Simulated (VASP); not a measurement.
A convergence study with VASP on KTaO3 (cubic perovskite): one setting is varied, all else stays as given below, so the limit is that of these other settings. ε∞ is the independent-particle value.

```
KTaO3
1.0
    3.99000     0.00000     0.00000
    0.00000     3.99000     0.00000
    0.00000     0.00000     3.99000
K Ta O
1 1 3
Direct
  0.00000   0.00000   0.00000
  0.50000   0.50000   0.50000
  0.50000   0.00000   0.50000
  0.00000   0.50000   0.50000
  0.50000   0.50000   0.00000
```

These are PBEsol GGA, VASP's PBE PAW potentials (set 64) (plane waves; VASP) values and carry that method's errors. The tightest run used: 700 eV cut-off, 4×4×4 Γ-centred mesh, Gaussian smearing of 0.050 eV, potentials K_sv Ta_pv O.

| setting | mean ε∞ | bands |
|---|---|---|
| NBANDS = 20 | 2.88 | 20 |
| NBANDS = 21 | 3.51 | 21 |
| NBANDS = 23 | 4.80 | 23 |
| NBANDS = 27 | 5.54 | 27 |

### Question
These are the cheaper rows. Estimate the results at NBANDS = 147, and how far the last row shown lies from them.

### Answer

```csv
quantity,tightest run,last row shown is off by
mean ε∞,6.25,-0.71
```

The compound is KTaO3 in the cubic perovskite structure. The cell was not relaxed at this level.
